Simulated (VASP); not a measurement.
# Si (a cell with a defect) in VASP: single point with PBE

Aim: the single point of Si (a cell with a defect) with PBE.

Program: VASP 6.6.1. These are calculated values, not measurements. Logs are shortened: lines on timing, memory, paths and dates and some standing lists are left out, and cuts for length are marked.

### Step 1. The cell of the first run

The cell holds a defect, 17 atoms: a = 7.679 Å, b = 7.679 Å, c = 7.679 Å, α = 60.00°, β = 60.00°, γ = 60.00°.

### Step 2. Single point, PBE

File INCAR:

```
SYSTEM = Si
PREC = Accurate
ENCUT = 520
EDIFF = 1E-6
ISMEAR = 0
SIGMA = 0.02
LREAL = Auto
LASPH = .True.
NELM = 100
ALGO = Normal
ISIF = 2
LWAVE = .False.
LCHARG = .False.
GGA = PE
NBANDS = 48
```

File KPOINTS:

```
regular mesh
0
Gamma
  2 2 2
  0 0 0
```

File POSCAR:

```
Si
1.0
    0.0000000000      5.4300000000      5.4300000000
    5.4300000000      0.0000000000      5.4300000000
    5.4300000000      5.4300000000      0.0000000000
Si
17
Direct
    0.0161026703      0.0168201657     -0.0494682320
    0.1146911602      0.1155340700      0.1199959484
   -0.0017395028     -0.0008888582      0.4920752302
    0.1413774401      0.1423621547      0.5744452118
   -0.0242612339      0.5093188766      0.0056223757
    0.1149484346      0.6499867403      0.1198438306
   -0.0017711786      0.5111247698      0.4919476059
    0.1143493554      0.6263217311      0.6334156538
    0.5085552486     -0.0233034991      0.0057607735
    0.6493008287      0.1156619705      0.1199420810
    0.5101278085     -0.0008942910      0.4920373849
    0.6254566298      0.1151050645      0.6335207182
    0.5089317680      0.5093614180      0.0055868324
    0.6086127993      0.6094980663      0.1728842541
    0.4833722836      0.4841536832      0.5485884899
    0.6254400552      0.6263063536      0.6333838858
    0.3118288214      0.3128363720      1.0629941989
```

Potentials or basis: VASP PAW PBE potentials, release 64 (Si).

Command:

```sh
$ cat potpaw_PBE.64/Si/POTCAR > POTCAR
$ mpirun -np 1 vasp_std > vasp.out
```

OUTCAR:

```text
SYSTEM = Si
   PREC = Accurate
   ENCUT = 520
   EDIFF = 1E-6
   ISMEAR = 0
   LREAL = Auto
   LASPH = .True.
   NELM = 100
   ISIF = 2
   GGA = PE

 ion  position               nearest neighbor table
   1  0.016  0.017  0.951-   2 2.32  10 2.32   6 2.32   4 2.36
   2  0.115  0.116  0.120-   1 2.32   3 2.34  17 2.40   5 2.47   9 2.47
   3  0.998  0.999  0.492-   4 2.33   2 2.34   8 2.34  12 2.34
   4  0.141  0.142  0.574-   3 2.33  11 2.33   7 2.33   1 2.36
   5  0.976  0.509  0.006-  14 2.32   8 2.34  17 2.39   2 2.47   6 2.47
   6  0.115  0.650  0.120-   1 2.32   7 2.34  17 2.39  13 2.47   5 2.47
   7  0.998  0.511  0.492-   4 2.33   6 2.34   8 2.34  16 2.34
   8  0.114  0.626  0.633-  15 2.33   5 2.34   3 2.34   7 2.34
   9  0.509  0.977  0.006-  14 2.32  12 2.34  17 2.39   2 2.47  10 2.47
  10  0.649  0.116  0.120-   1 2.32  11 2.34  17 2.40  13 2.47   9 2.47
  11  0.510  0.999  0.492-   4 2.33  10 2.34  16 2.34  12 2.34
  12  0.625  0.115  0.634-  15 2.33   9 2.34   3 2.34  11 2.34
  13  0.509  0.509  0.006-  14 2.32  16 2.34  17 2.39  10 2.47   6 2.47
  14  0.609  0.609  0.173-  13 2.32   5 2.32   9 2.32  15 2.36
  15  0.483  0.484  0.549-  16 2.33   8 2.33  12 2.33  14 2.36
  16  0.625  0.626  0.633-  15 2.33  13 2.34   7 2.34  11 2.34
  17  0.312  0.313  0.063-   9 2.39   5 2.39  13 2.39   6 2.39   2 2.40  10 2.40

  LATTYP: Found a face centered cubic cell.
 ALAT       =    10.8600000000

  Lattice vectors:

 A1 = (   0.0000000000,   5.4300000000,   5.4300000000)
 A2 = (   5.4300000000,   0.0000000000,   5.4300000000)
 A3 = (   5.4300000000,   5.4300000000,   0.0000000000)

Analysis of symmetry for initial positions (statically):
=====================================================================
 Subroutine PRICEL returns:
 Original cell was already a primitive cell.

 Routine SETGRP: Setting up the symmetry group for a
 face centered cubic supercell.

 Subroutine GETGRP returns: Found  1 space group operations
 (whereof  1 operations were pure point group operations)
 out of a pool of 48 trial point group operations.

The static configuration has the point symmetry C_1 .

Analysis of symmetry for dynamics (positions and initial velocities):
=====================================================================
 Subroutine PRICEL returns:
 Original cell was already a primitive cell.

 Routine SETGRP: Setting up the symmetry group for a
 face centered cubic supercell.

 Subroutine GETGRP returns: Found  1 space group operations
 (whereof  1 operations were pure point group operations)
 out of a pool of 48 trial point group operations.

The dynamic configuration has the point symmetry C_1 .

 Subroutine INISYM returns: Found  1 space group operations
 (whereof  1 operations are pure point group operations),
 and found     1 'primitive' translations

----------------------------------------------------------------------------------------

                                     Primitive cell

  volume of cell :     320.2060

  direct lattice vectors                    reciprocal lattice vectors
     0.000000000  5.430000000  5.430000000    -0.092081031  0.092081031  0.092081031
     5.430000000  0.000000000  5.430000000     0.092081031 -0.092081031  0.092081031
     5.430000000  5.430000000  0.000000000     0.092081031  0.092081031 -0.092081031

  length of vectors
     7.679179644  7.679179644  7.679179644     0.159489025  0.159489025  0.159489025

  position of ions in fractional coordinates (direct lattice)
     0.016102670  0.016820166  0.950531768
     0.114691160  0.115534070  0.119995948
     0.998260497  0.999111142  0.492075230
     0.141377440  0.142362155  0.574445212
     0.975738766  0.509318877  0.005622376
     0.114948435  0.649986740  0.119843831
[... 9 lines left out ...]
     0.625440055  0.626306354  0.633383886
     0.311828821  0.312836372  0.062994199

  ion indices of the primitive-cell ions
   primitive index   ion index
                 1           1
                 2           2
                 3           3
                 4           4
                 5           5
                 6           6
[... 9 lines left out ...]
                16          16
                17          17

----------------------------------------------------------------------------------------

 KPOINTS: regular mesh

Automatic generation of k-mesh.
 Grid dimensions read from file:
 generate k-points for:    2    2    2

 Generating k-lattice:

  Cartesian coordinates                     Fractional coordinates (reciprocal lattice)
    -0.046040516  0.046040516  0.046040516     0.500000000  0.000000000  0.000000000
     0.046040516 -0.046040516  0.046040516     0.000000000  0.500000000  0.000000000
     0.046040516  0.046040516 -0.046040516     0.000000000  0.000000000  0.500000000

  Length of vectors
     0.079744512  0.079744512  0.079744512

  Shift w.r.t. Gamma in fractional coordinates (k-lattice)
     0.000000000  0.000000000  0.000000000

 Subroutine IBZKPT returns following result:
 ===========================================

 Found      8 irreducible k-points:

 Following reciprocal coordinates:
            Coordinates               Weight
  0.000000  0.000000  0.000000      1.000000
  0.500000  0.000000  0.000000      1.000000
  0.000000  0.500000  0.000000      1.000000
  0.000000  0.000000  0.500000      1.000000
  0.500000  0.500000  0.500000      1.000000
  0.500000  0.500000  0.000000      1.000000
  0.000000  0.500000  0.500000      1.000000
  0.500000  0.000000  0.500000      1.000000
   k-points           NKPTS =      8   k-points in BZ     NKDIM =      8   number of bands    NBANDS=     48
   number of dos      NEDOS =    301   number of ions     NIONS =     17
   total plane-waves  NPLWV = 216000
   dimension x,y,z NGX =    60 NGY =   60 NGZ =   60
   dimension x,y,z NGXF=   120 NGYF=  120 NGZF=  120
   ions per type =              17
   NGX,Y,Z   is equivalent  to a cutoff of  12.99, 12.99, 12.99 a.u.
   NGXF,Y,Z  is equivalent  to a cutoff of  25.98, 25.98, 25.98 a.u.
 SYSTEM =  Si
   PREC   = accura    normal or accurate (medium, high low for compatibility)
   ISTART =      0    job   : 0-new  1-cont  2-samecut
   ICHARG =      2    charge: 1-file 2-atom 10-const
   ISPIN  =      1    spin polarized calculation?
   LNONCOLLINEAR =      F non collinear calculations
   LSORBIT =      F    spin-orbit coupling
   LASPH  =      T    aspherical Exc in radial PAW
   ENCUT  =  520.0 eV  38.22 Ry    6.18 a.u.  14.28 14.28 14.28*2*pi/ulx,y,z
   NELM   =    100;   NELMIN=  2; NELMDL= -5     # of ELM steps
   EDIFF  = 0.1E-05   stopping-criterion for ELM
   LREAL  =      T    real-space projection
   EDIFFG = 0.1E-04   stopping-criterion for IOM
   NSW    =      0    number of steps for IOM
   IBRION =     -1    ionic relax: 0-MD 1-quasi-New 2-CG
   NFREE  =      0    steps in history (QN), initial steepest desc. (CG)
   ISIF   =      2    stress and relaxation
   ISYM   =      2    0-nonsym 1-usesym 2-fastsym
   POTIM  = 0.5000    time-step for ionic-motion
   TEBEG  =    0.0;   TEEND  =   0.0 temperature during run
   PSTRESS=    0.0 pullay stress
   NELECT =      68.0000    total number of electrons
   NUPDOWN=      -1.0000    fix difference up-down
   EMIN   =  10.00;   EMAX   =-10.00  energy-range for DOS
   EFERMI =   0.00;   METHOD = LEGACY
   ISMEAR =     0;   SIGMA  =   0.02  broadening in eV -4-tet -1-fermi 0-gaus
   EFERMI_NEDOS =   21; number of points for ismear=-14 and -15
   IALGO  =     38    algorithm
   IMIX   =      4    mixing-type and parameters
     AMIX     =   0.40;   BMIX     =  1.00
     AMIX_MAG =   1.60;   BMIX_MAG =  1.00
  volume/ion in A,a.u.               =      18.84       127.11
  Fermi-wavevector in a.u.,A,eV,Ry     =   0.976715  1.845724 12.979587  0.953973
  Thomas-Fermi vector in A             =   2.107356
   LORBIT       =      0    0 simple, 1 ext, 2 COOP (PROOUT), +10 PAW based schemes
   GGA     = PE    functional components
   LHFCALC =     F    Hartree Fock is set to
   AEXX    =    0.0000 exact exchange contribution
   IVDW    =     0    specifies the selected vdW correction
   LEPSILON=     F    determine dielectric tensor
   LRPA    =     F    only Hartree local field effects (RPA)
 non-spin polarized calculation
 Gauss-broadening in eV      SIGMA  =   0.02
  energy-cutoff  :      520.00
  volume of cell :      320.21
 maximum number of plane-waves:      8646
 NGX is ok and might be reduce to    60
   NGX = 29   NGY = 29   NGZ = 29

 number of electron      68.0000001 magnetization

 Free energy of the ion-electron system (eV)
  ---------------------------------------------------
  ext. energy  EPLUGINS =         0.00000000
  ---------------------------------------------------
  free energy    TOTEN  =       -87.67609989 eV

  energy without entropy =      -87.67292510  energy(sigma->0) =      -87.67451249

 E-fermi :   6.7465     XC(G=0):  -9.6898

 val. band max:        6.7453929069   @ k =   0.0000   0.0000   0.0000
 cond. band min:       6.7494877382   @ k =   0.0000   0.0000   0.0000
 fundamental gap:      0.0040948314
 Fermi energy:         6.7464657484

 k-point     1 :       0.0000    0.0000    0.0000
  band No.  band energies     occupation
      1      -6.2246      2.00000
      2      -3.9134      2.00000
      3      -3.6297      2.00000
      4      -3.6282      2.00000
      5      -3.4151      2.00000
      6      -2.5463      2.00000
[... 38 lines left out ...]
     45       8.7778      0.00000
     46       8.8138      0.00000

 k-point     2 :       0.5000    0.0000    0.0000
  band No.  band energies     occupation
      1      -5.7513      2.00000
      2      -5.0013      2.00000
      3      -3.6453      2.00000
      4      -3.4357      2.00000
      5      -3.1926      2.00000
      6      -3.0317      2.00000
[... 286 lines left out ...]
 k-point     8 :       0.5000    0.0000    0.5000
  band No.  band energies     occupation
      1      -5.6209      2.00000
      2      -4.7171      2.00000
      3      -4.0555      2.00000
      4      -3.8775      2.00000
      5      -3.8036      2.00000
      6      -3.6506      2.00000
[... 38 lines left out ...]
     45      10.4128      0.00000
     46      10.4664      0.00000
 [bands above 46 left out]

------------------------ aborting loop because EDIFF is reached ----------------------------------------

  FORCE on cell =-STRESS in cart. coord.  units (eV):
  Direction    XX          YY          ZZ          XY          YZ          ZX
  --------------------------------------------------------------------------------------
  -------------------------------------------------------------------------------------
  Total        9.7944854      9.8364948      9.8500300     -0.9831466      1.0451768      0.9997129
  in kB       49.0075193     49.2177170     49.2854416     -4.9192556      5.2296288      5.0021463
  external PRESSURE =      49.1702260 kB  Pullay stress =       0.0000000 kB

 VOLUME and BASIS-vectors are now :
 -----------------------------------------------------------------------------
  energy-cutoff  :      520.00
  volume of cell :      320.21
      direct lattice vectors                 reciprocal lattice vectors
     0.000000000  5.430000000  5.430000000    -0.092081031  0.092081031  0.092081031
     5.430000000  0.000000000  5.430000000     0.092081031 -0.092081031  0.092081031
     5.430000000  5.430000000  0.000000000     0.092081031  0.092081031 -0.092081031

 POSITION                                       TOTAL-FORCE (eV/Angst)
 -----------------------------------------------------------------------------------
      5.25272      5.24882      0.17877         0.002892      0.002707     -0.001500
      1.27893      1.27435      1.25012         0.003311     -0.004253     -0.003209
      8.09714      8.09252     10.84573        -0.013109     -0.012309     -0.028586
      3.89226      3.88692      1.54071        -0.002397      0.003775     -0.001465
      2.79613      5.32879      8.06386        -0.008684     -0.026683      0.003164
      4.18018      1.27492      4.15360        -0.002562      0.002248     -0.001619
[... 9 lines left out ...]
      6.84012      6.83541      6.79698         0.016437      0.013876      0.026670
      2.04076      2.03529      3.39193         0.010502      0.014160     -0.013178
 -----------------------------------------------------------------------------------
    total drift:                                0.001421      0.006314     -0.003725

  FREE ENERGIE OF THE ION-ELECTRON SYSTEM (eV)
  ---------------------------------------------------
  free  energy   TOTEN  =       -87.6760998858 eV

  energy  without entropy=      -87.6729251005  energy(sigma->0) =      -87.67451249
```

Wall time 1.8 min (1 thread of Intel Xeon 6975P-C (Granite Rapids), shared host); peak memory 0.45 GiB.

Results:

```yaml
Free_energy: -87.6761 eV
Pressure: 4.9 GPa
Largest_force: 0.036 eV/Å
Band_gap_on_the_k_mesh: zero (band 34 reaches 6.77 eV, above the bottom of band 35 at 6.75 eV)
```

Forces in eV/Å, atoms in the order of the input:
```
Si   0.003  0.003 -0.002
Si   0.003 -0.004 -0.003
Si  -0.013 -0.012 -0.029
Si  -0.002  0.004 -0.001
Si  -0.009 -0.027  0.003
Si  -0.003  0.002 -0.002
Si   0.029 -0.012  0.013
Si   0.017 -0.026 -0.014
Si  -0.022 -0.010  0.008
Si   0.004  0.001  0.004
Si  -0.013  0.029  0.012
Si  -0.028  0.015 -0.015
Si  -0.007 -0.005  0.028
Si   0.009  0.010 -0.011
Si   0.005  0.005 -0.004
Si   0.016  0.014  0.027
Si   0.011  0.014 -0.013
```

Stress tensor (GPa, compression positive):
```
 4.90 -0.49  0.50
-0.49  4.92  0.52
 0.50  0.52  4.93
```

Caveat: the k points lie up to 0.50 Å⁻¹ apart.
